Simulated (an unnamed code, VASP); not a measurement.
# Ru (twin(10-11) boundary in hcp Ru, shift (0.33, 0)) in two plane-wave programs, part 2 of 3

One calculation is typed for both programs; each brings its own data sets. How far apart do they land? Of the first pair: The structure shown is the start of the unnamed-code relaxation below; VASP solves that cell, so the two are compared at the walk's first step.

VASP 6.6.1 and the unnamed code.

So far: The starting structure; the unnamed code: relaxation, PBE.

## (3) VASP: single point, PBE, start cell, pair 1

Level of this step: PBE; plane waves and PAW (Ru_pv) (VASP).

The same cell, functional, mesh and smearing now go to VASP, with its own data sets.

Lines of VASP's logs that name or quote its potential files are left out.

The input, INCAR:

```
SYSTEM = Ru
PREC = Accurate
ENCUT = 400
EDIFF = 1E-06
NELM = 120
ISMEAR = -1
SIGMA = 0.1
LREAL = .FALSE.
ALGO = Normal
GGA = PE
NBANDS = 173
LASPH = .TRUE.
LORBIT = 11
LWAVE = .FALSE.
LCHARG = .FALSE.
ISIF = 2
GGA_COMPAT = .FALSE.
KPAR = 4
```

The input, POSCAR:

```
Ru
1.0
    5.0651773167      0.0000000000      0.0000000000
    0.7227144463      2.6074963987      0.0000000000
    0.0000000000      0.0000000000     30.1856688041
Ru
20
Direct
    0.6718650062      0.4557340906      0.1656415179
    0.1334538692      0.7249398315      0.1769913079
    0.4413987431      0.0709673080      0.2337402907
    0.9029875984      0.3401726654      0.2450901137
    0.2109324138      0.6862003725      0.3018390965
    0.6725214117      0.9554061134      0.3131888865
    0.9804662857      0.3014335899      0.3699378693
    0.4420552034      0.5706389473      0.3812876592
    0.7499999564      0.9166666543      0.4380366420
    0.2115889404      0.1858721647      0.4493864651
    0.7720552993      0.5706389473      0.5174852378
    0.3104662466      0.3014335899      0.5288350278
    0.0025213727      0.9554061134      0.5855840106
    0.5409325097      0.6862003725      0.5969338336
    0.2329877567      0.3401726654      0.6536828164
    0.7713986415      0.0709673080      0.6650326064
    0.4634537676      0.7249398315      0.7217815892
    0.0018649671      0.4557340906      0.7331313791
    0.6939200969      0.1097067671      0.7898803951
    0.2323311754      0.8405012567      0.8012301850
```

The input, KPOINTS:

```
Automatic mesh
0
Gamma
9 9 1
0 0 0
```

PAW data sets: Ru_pv (PBE family, release 64).

On the command line:

```bash
> mpirun -np 4 vasp_std
```

Numbers of over 12 decimals in the logs are rounded to 6 here.

Log:

```text
[banner, memory and clock lines left out]
running    4 mpi-ranks, on    1 nodes
 distrk:  each k-point on    1 cores,    4 groups
 distr:  one band on    1 cores,    1 groups

 POSCAR found type information on POSCAR Ru
 POSCAR found :  1 types and      20 ions
|                                                                             |
|               ----> ADVICE to this user running VASP <----                  |
|                                                                             |
|     You have a (more or less) 'large supercell' and for larger cells it     |
|     might be more efficient to use real-space projection operators.         |
|     Therefore, try LREAL= Auto in the INCAR file.                           |
|     Mind: For very accurate calculation, you might also keep the            |
|     reciprocal projection scheme (i.e. LREAL=.FALSE.).                      |
|                                                                             |

 LDA part: xc-table for (Slater+PW92), standard interpolation
 POSCAR, INCAR and KPOINTS ok, starting setup
 FFT: planning ... GRIDC
 FFT: planning ... GRID_SOFT
 FFT: planning ... GRID
 WAVECAR not read
 entering main loop
       N       E                     dE             d eps       ncg     rms          rms(c)
DAV:   1     0.316696899226E+04    0.31670E+04   -0.15341E+05 15978   0.142E+03
DAV:   2    -0.602144496615E+02   -0.32272E+04   -0.31094E+04 14972   0.490E+02
DAV:   3    -0.186104444981E+03   -0.12589E+03   -0.11709E+03 17137   0.953E+01
DAV:   4    -0.191373036523E+03   -0.52686E+01   -0.50915E+01 17140   0.147E+01
DAV:   5    -0.191750825417E+03   -0.37779E+00   -0.32953E+00 19192   0.287E+00    0.523E+01
DAV:   6    -0.216505686728E+03   -0.24755E+02   -0.78464E+01 16364   0.439E+01    0.533E+01
DAV:   7    -0.394120148983E+03   -0.17761E+03   -0.42135E+02 19693   0.936E+01    0.113E+02
DAV:   8    -0.267341976007E+03    0.12678E+03   -0.12683E+02 17860   0.237E+01    0.712E+01
DAV:   9    -0.653465659847E+03   -0.38612E+03   -0.16011E+03 22671   0.968E+01    0.144E+03
DAV:  10    -0.679327789584E+03   -0.25862E+02   -0.29369E+02 17500   0.292E+01    0.187E+03
DAV:  11    -0.678076666752E+03    0.12511E+01   -0.11037E+01 18060   0.477E+00    0.190E+03
DAV:  12    -0.615274639270E+03    0.62802E+02   -0.16753E+01 19236   0.292E+00    0.166E+03
DAV:  13    -0.611288027207E+03    0.39866E+01   -0.33511E-01 17028   0.176E+00    0.158E+03
DAV:  14    -0.494398771517E+03    0.11689E+03   -0.38547E+01 17120   0.659E+00    0.439E+02
[...]
DAV:  57    -0.178536047369E+03   -0.72448E-04   -0.40684E-04 15206   0.618E-02    0.568E-02
DAV:  58    -0.178536063735E+03   -0.16367E-04   -0.63163E-05 13322   0.238E-02    0.257E-02
DAV:  59    -0.178536166603E+03   -0.10287E-03   -0.13904E-05 11908   0.109E-02    0.965E-03
DAV:  60    -0.178536242165E+03   -0.75562E-04   -0.56646E-06 10170   0.597E-03    0.845E-03
DAV:  61    -0.178536288831E+03   -0.46666E-04   -0.43489E-06  9899   0.424E-03    0.275E-03
DAV:  62    -0.178536308077E+03   -0.19246E-04   -0.19614E-06  9359   0.226E-03    0.129E-03
DAV:  63    -0.178536314362E+03   -0.62848E-05   -0.11893E-06  8868   0.168E-03    0.691E-04
DAV:  64    -0.178536314723E+03   -0.36047E-06   -0.14384E-07  8570   0.708E-04
   1 F= -.17853631E+03 E0= -.17818551E+03  d E =-.701609E+00
```

From OUTCAR (step 3):

```text
ion  position               nearest neighbor table
   1  0.672  0.456  0.166-   2 2.65   2 2.65   4 2.65   2 2.65   3 2.71   3 2.71
   2  0.133  0.725  0.177-   1 2.65   1 2.65   3 2.65   3 2.65   1 2.65   4 2.71   4 2.71
   3  0.441  0.071  0.234-   4 2.65   4 2.65   2 2.65   2 2.65   6 2.65   4 2.65   1 2.71   1 2.71
                             5 2.71   5 2.71
   4  0.903  0.340  0.245-   3 2.65   5 2.65   3 2.65   1 2.65   5 2.65   3 2.65   6 2.71   6 2.71
                             2 2.71   2 2.71
   5  0.211  0.686  0.302-   8 2.65   4 2.65   6 2.65   6 2.65   4 2.65   6 2.65   7 2.71   7 2.71
                             3 2.71   3 2.71
   6  0.673  0.955  0.313-   5 2.65   5 2.65   7 2.65   7 2.65   3 2.65   5 2.65   4 2.71   8 2.71
                             8 2.71   4 2.71
   7  0.980  0.301  0.370-   8 2.65   6 2.65   8 2.65   8 2.65  10 2.65   6 2.65   5 2.71   5 2.71
                             9 2.71   9 2.71
   8  0.442  0.571  0.381-   7 2.65   5 2.65   9 2.65   9 2.65   7 2.65   7 2.65   6 2.71   6 2.71
                            10 2.71  10 2.71
   9  0.750  0.917  0.438-  11 2.57   8 2.65   8 2.65  10 2.65  10 2.65  10 2.65   7 2.71   7 2.71
                            11 3.00
  10  0.212  0.186  0.449-  12 2.49   9 2.65   9 2.65   9 2.65   7 2.65   8 2.71   8 2.71  11 3.00
                            12 3.33
  11  0.772  0.571  0.517-   9 2.57  12 2.65  12 2.65  14 2.65  12 2.65  13 2.71  13 2.71   9 3.00
                            10 3.00
  12  0.310  0.301  0.529-  10 2.49  11 2.65  13 2.65  11 2.65  13 2.65  11 2.65  14 2.71  14 2.71
                            10 3.33
  13  0.003  0.955  0.586-  14 2.65  14 2.65  12 2.65  12 2.65  16 2.65  14 2.65  11 2.71  11 2.71
                            15 2.71  15 2.71
  14  0.541  0.686  0.597-  13 2.65  15 2.65  15 2.65  13 2.65  11 2.65  13 2.65  16 2.71  16 2.71
                            12 2.71  12 2.71
  15  0.233  0.340  0.654-  16 2.65  18 2.65  14 2.65  14 2.65  16 2.65  16 2.65  17 2.71  17 2.71
                            13 2.71  13 2.71
  16  0.771  0.071  0.665-  15 2.65  17 2.65  17 2.65  13 2.65  15 2.65  15 2.65  14 2.71  14 2.71
                            18 2.71  18 2.71
  17  0.463  0.725  0.722-  18 2.65  18 2.65  16 2.65  20 2.65  16 2.65  18 2.65  15 2.71  15 2.71
                            19 2.71  19 2.71
  18  0.002  0.456  0.733-  17 2.65  17 2.65  15 2.65  19 2.65  17 2.65  19 2.65  16 2.71  16 2.71
                            20 2.71  20 2.71
  19  0.694  0.110  0.790-  20 2.65  20 2.65  20 2.65  18 2.65  18 2.65  17 2.71  17 2.71
  20  0.232  0.841  0.801-  19 2.65  19 2.65  17 2.65  19 2.65  18 2.71  18 2.71

  LATTYP: Found a base centered orthorhombic cell.
 ALAT       =     2.7058000000
 B/A-ratio  =     3.6079206828
 C/A-ratio  =    11.1559127814

 Subroutine GETGRP returns: Found  1 space group operations
 (whereof  1 operations were pure point group operations)

The static configuration has the point symmetry C_1 .

 Found     41 irreducible k-points:

   k-points           NKPTS =     41   k-points in BZ     NKDIM =     41   number of bands    NBANDS=    173

   dimension x,y,z NGX =    36 NGY =   18 NGZ =  200
   dimension x,y,z NGXF=    72 NGYF=   36 NGZF=  400

   ENCUT  =  400.0 eV  29.40 Ry    5.42 a.u.   8.26  4.41 49.23*2*pi/ulx,y,z

   NELECT =     280.0000    total number of electrons

 k-points in reciprocal lattice and weights: Automatic mesh
   0.00000000  0.00000000  0.00000000       0.012
   0.11111111  0.00000000  0.00000000       0.025
   0.22222222  0.00000000  0.00000000       0.025
   0.33333333  0.00000000  0.00000000       0.025
   0.44444444  0.00000000  0.00000000       0.025
   0.00000000  0.11111111  0.00000000       0.025
   0.11111111  0.11111111  0.00000000       0.025
   0.22222222  0.11111111  0.00000000       0.025
  -0.11111111  0.11111111  0.00000000       0.025
[...]
-0.33333333  0.44444444  0.00000000       0.025
  -0.22222222  0.44444444  0.00000000       0.025

 average (electrostatic) potential at core
       1 -72.4027       2 -72.4837       3 -72.9026       4 -72.9674       5 -72.8617
       6 -72.8804       7 -72.8841       8 -72.8948       9 -72.7535      10 -72.7149
      11 -72.7006      12 -72.7622      13 -72.8779      14 -72.8684      15 -72.8742
      16 -72.8699      17 -72.9652      18 -72.8988      19 -72.4818      20 -72.4034

 E-fermi :   7.2168

 k-point     1 :       0.0000    0.0000    0.0000
  band No.  band energies     occupation
    ...
    141       6.9930      1.80725
    142       7.0034      1.78832
    143       7.0627      1.64716
    144       7.1069      1.49992
    145       7.1932      1.11746
    146       7.3486      0.42243
    147       7.4374      0.19833
    148       7.5214      0.09074
    149       7.6490      0.02621
    150       7.6934      0.01688
    ...

 k-point     2 :       0.1111    0.0000    0.0000
  band No.  band energies     occupation
    ...
    142       7.0124      1.77074
    143       7.0463      1.69226
    144       7.1126      1.47836
    145       7.1958      1.10456
    146       7.2657      0.76001
    147       7.4029      0.26913
    148       7.5010      0.11020
    149       7.6668      0.02196
    150       7.7178      0.01325
    151       7.8453      0.00372
    ...

 k-point     3 :       0.2222    0.0000    0.0000
  band No.  band energies     occupation
    ...
    140       6.8548      1.94781
    141       6.9157      1.90615
    142       7.0411      1.70552
    143       7.2050      1.05905
    144       7.2730      0.72607
    145       7.3885      0.30456
    146       7.4379      0.19756
    147       7.4852      0.12783
    148       7.6112      0.03801
    149       7.8174      0.00492
    ...

  Total       -4.9598554     -3.8426345     -4.8052630      0.3205460     -1.3812900      1.5536148
  in kB      -19.9324379    -15.4426023    -19.3111694      1.2881956     -5.5510645      6.2435957
  external PRESSURE =     -18.2287365 kB  Pullay stress =       0.0000000 kB

  energy-cutoff  :      400.00
  volume of cell :      398.68
      direct lattice vectors                 reciprocal lattice vectors
     5.065177317  0.000000000  0.000000000     0.197426455 -0.054720287  0.000000000
     0.722714446  2.607496399  0.000000000     0.000000000  0.383509638  0.000000000
     0.000000000  0.000000000 30.185668804     0.000000000  0.000000000  0.033128304

 POSITION                                       TOTAL-FORCE (eV/Angst)
 -----------------------------------------------------------------------------------
      3.73248      1.18833      5.00000         0.150995     -0.039275      0.863149
      1.19989      1.89028      5.34260        -0.157985      0.041770      0.201950
      2.28705      0.18505      7.05561         0.185019     -0.056723     -0.634572
      4.81964      0.88700      7.39821        -0.148919      0.041706     -0.901855
      1.56434      1.78927      9.11121         0.038428     -0.031121     -0.046942
      4.09693      2.49122      9.45382         0.058325     -0.008423      0.001490
      5.18409      0.78599     11.16682        -0.261314      0.198481      0.045069
      2.65150      1.48794     11.50942        -0.164317      0.106176      0.677436
      4.46137      2.39020     13.22243         0.111130      0.279703      0.162045
      1.20607      0.48466     13.56503        -0.240417     -0.112680      0.399569
      4.32301      1.48794     15.62064        -0.026530     -0.470409     -0.633453
      1.79042      0.78599     15.96324         0.497490      0.035458     -0.041012
      0.70326      2.49122     17.67625        -0.057551     -0.063638     -0.475893
      3.23585      1.78927     18.01885        -0.069390      0.086650     -0.058912
      1.42597      0.88700     19.73185         0.052882      0.011616     -0.016273
      3.95856      0.18505     20.07445        -0.004733     -0.009538     -0.014890
      2.87140      1.89028     21.78746        -0.152642      0.045916      0.905142
      0.33881      1.18833     22.13006         0.188054     -0.048788      0.636634
      3.59411      0.28606     23.84307        -0.162270      0.038876     -0.198609
      1.78424      2.19160     24.18567         0.163745     -0.045759     -0.870073
 -----------------------------------------------------------------------------------
    total drift:                                0.000354     -0.000003      0.000460

  FREE ENERGIE OF THE ION-ELECTRON SYSTEM (eV)
  ---------------------------------------------------
  free  energy   TOTEN  =      -178.5363147227 eV

  energy  without entropy=     -177.8347055748  energy(sigma->0) =     -178.18551015

 total charge
# of ion       s       p       d       tot
------------------------------------------
    1        0.375   6.186   5.952  12.514
    2        0.384   6.221   5.948  12.553
    3        0.404   6.308   5.944  12.655
    4        0.401   6.312   5.937  12.650
    5        0.405   6.314   5.955  12.675
    6        0.406   6.312   5.953  12.672
    7        0.404   6.312   5.951  12.667
    8        0.406   6.316   5.946  12.667
    9        0.397   6.285   5.942  12.624
   10        0.391   6.263   5.945  12.598
   11        0.387   6.264   5.934  12.585
   12        0.401   6.279   5.961  12.641
   13        0.405   6.315   5.948  12.668
   14        0.404   6.312   5.953  12.669
   15        0.406   6.312   5.954  12.672
   16        0.406   6.315   5.953  12.673
   17        0.401   6.312   5.937  12.650
   18        0.404   6.308   5.944  12.656
   19        0.384   6.220   5.948  12.553
   20        0.375   6.186   5.952  12.514
--------------------------------------------------
tot          7.948 125.651 118.957 252.555

[... 3 further parts left out ...]
```

## (4) Differences

Known differences besides the potentials themselves: the data sets hold 320 valence electrons in the unnamed code (on its PAW soft_1 files) and 280 in VASP; the cutoff is 420 eV in the unnamed code and 400 eV in VASP. Total energies have different zeros and are not compared.

Forces on 8 of the 20 atoms, those with the largest forces and the largest differences (eV/Å; atoms numbered as in POSCAR):

```
atom         unnamed x, y, z            VASP x, y, z
 Ru1    0.152, -0.039, 0.870    0.151, -0.039, 0.863
 Ru2    -0.159, 0.042, 0.208    -0.158, 0.042, 0.202
 Ru4   -0.149, 0.042, -0.901   -0.149, 0.042, -0.902
 Ru8    -0.166, 0.107, 0.678    -0.164, 0.106, 0.677
Ru11  -0.029, -0.469, -0.631  -0.027, -0.470, -0.633
Ru17    -0.153, 0.046, 0.904    -0.153, 0.046, 0.905
Ru18    0.188, -0.049, 0.635    0.188, -0.049, 0.637
Ru20   0.164, -0.045, -0.877   0.164, -0.046, -0.870
```

The forces differ by 2.1 meV/Å r.m.s., which is 0.6 % of the r.m.s. force of 0.325 eV/Å (both taken over all components).

## (5) the unnamed code: relaxation, PBE

This run makes the geometry at which the two programs are then compared.

The structure compared here is the end of the unnamed-code relaxation.

This is the run of step 2 again, met here at its other cell.

(Continued in part 3 of 3.)

[Lines on the potential files, build, host, timing and source positions are cut from VASP's logs without a mark.]

[Logs are printed without paths, hosts, clocks, repeated set-up lines and the standing remarks that a program may print on its own settings, such as how far it seeks lower states.]

[Hosts, paths, dates, database ids (printed as entryN), source tags and the programs' standing remarks are cut or masked in the printed files.]

[VASP runs that did not converge can be left out without a line of their own.]
